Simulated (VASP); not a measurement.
Computed with PBEsol GGA, VASP's PBE PAW potentials (set 64) (plane waves; VASP).

VASP ran on this input.

POSCAR:
```
ZnO
1
    1.6189622466    -2.8041252995     0.0000000000
    1.6189622466     2.8041252995    -0.0000000000
   -0.0000000000     0.0000000000     5.2237711021
Zn O
2 2
Direct
  0.6666670000   0.3333330000   0.4500797436
  0.3333330000   0.6666670000  -0.0499202564
  0.6666670000   0.3333330000   0.9319202564
  0.3333330000   0.6666670000   0.4319202564
```

**INCAR**
```
SYSTEM = ZnO
PREC = Accurate; ENCUT = 520; LREAL = F
LASPH = T
EDIFF = 1E-7; NELM = 100; ALGO = Normal
LMAXMIX = 4
ISMEAR = 0; SIGMA = 0.01
GGA = PS
ISIF = 2
LWAVE = F; LCHARG = F
DIPOL = 0.123 0.137 0.151
LCALCPOL = T
```

### KPOINTS
```
Automatic mesh
0
Gamma
9 9 5
0 0 0
```

POTCAR, in this order: Zn O (PBE.64 set). Program: vasp_std.

The resulting files:

**OSZICAR**
```
       N       E                     dE             d eps       ncg     rms          rms(c)
DAV:   1     0.287033681617E+03    0.28703E+03   -0.19161E+04  1592   0.240E+03
DAV:   2     0.911662958233E+01   -0.27792E+03   -0.26602E+03  1668   0.445E+02
DAV:   3    -0.213177004679E+02   -0.30434E+02   -0.30224E+02  1818   0.155E+02
DAV:   4    -0.219289647548E+02   -0.61126E+00   -0.61026E+00  1782   0.233E+01
DAV:   5    -0.219336873014E+02   -0.47225E-02   -0.47223E-02  1836   0.199E+00    0.164E+01
DAV:   6    -0.187683249873E+02    0.31654E+01   -0.10785E+01  2894   0.761E+01    0.105E+01
DAV:   7    -0.189410603016E+02   -0.17274E+00   -0.28125E+00  1672   0.195E+01    0.606E+00
DAV:   8    -0.189469703225E+02   -0.59100E-02   -0.81371E-01  2196   0.815E+00    0.197E+00
DAV:   9    -0.188894416319E+02    0.57529E-01   -0.15613E-01  2494   0.667E+00    0.430E-01
DAV:  10    -0.188908199894E+02   -0.13784E-02   -0.51487E-02  1640   0.173E+00    0.145E-01
DAV:  11    -0.188907627024E+02    0.57287E-04   -0.20119E-03  2056   0.561E-01    0.374E-02
DAV:  12    -0.188907887445E+02   -0.26042E-04   -0.11325E-04  2424   0.208E-01    0.265E-02
DAV:  13    -0.188907858701E+02    0.28744E-05   -0.24957E-05  2142   0.609E-02    0.101E-02
DAV:  14    -0.188907857744E+02    0.95738E-07   -0.46137E-06  1746   0.217E-02    0.470E-03
DAV:  15    -0.188907853277E+02    0.44669E-06   -0.10341E-06  2414   0.112E-02    0.786E-04
DAV:  16    -0.188907852639E+02    0.63775E-07   -0.11748E-07   948   0.334E-03
   1 F= -.18890785E+02 E0= -.18890785E+02  d E =-.459069E-18
```

File OUTCAR:
```
------------------------ aborting loop because EDIFF is reached ----------------------------------------
  FORCE on cell =-STRESS in cart. coord.  units (eV):
  Direction    XX          YY          ZZ          XY          YZ          ZX
  --------------------------------------------------------------------------------------
  Total        3.7530694      3.7530705     -1.3173617     -0.0000000     -0.0000000      0.0000000
  in kB      126.7794620    126.7795011    -44.5007500     -0.0000000     -0.0000000      0.0000000
  external PRESSURE =      69.6860710 kB  Pullay stress =       0.0000000 kB
  volume of cell :       47.43
      direct lattice vectors                 reciprocal lattice vectors
     1.618962247 -2.804125299  0.000000000     0.308839815 -0.178308723  0.000000000
     1.618962247  2.804125299  0.000000000     0.308839815  0.178308723  0.000000000
     0.000000000  0.000000000  5.223771102     0.000000000  0.000000000  0.191432584
 POSITION                                       TOTAL-FORCE (eV/Angst)
 -----------------------------------------------------------------------------------
      1.61896     -0.93471      2.35111         0.000000      0.000000      0.234208
      1.61896      0.93471      4.96300         0.000000      0.000000      0.234208
      1.61896     -0.93471      4.86814        -0.000000     -0.000000     -0.234208
      1.61896      0.93471      2.25625         0.000000      0.000000     -0.234208
 -----------------------------------------------------------------------------------
    total drift:                               -0.000001      0.001477      0.000077
  FREE ENERGIE OF THE ION-ELECTRON SYSTEM (eV)
  ---------------------------------------------------
  free  energy   TOTEN  =       -18.8907852639 eV

  energy  without entropy=      -18.8907852639  energy(sigma->0) =      -18.89078526

            Ionic dipole moment: p[ion]=(   -15.15349    -1.41328     8.09140 ) |e| Angst

 Total electronic dipole moment: p[elc]=(    -0.00000     0.00001    -4.79021 ) |e| Angst
```
(Selected blocks of OUTCAR.)

The compound is ZnO in the wurtzite structure. It was relaxed first.
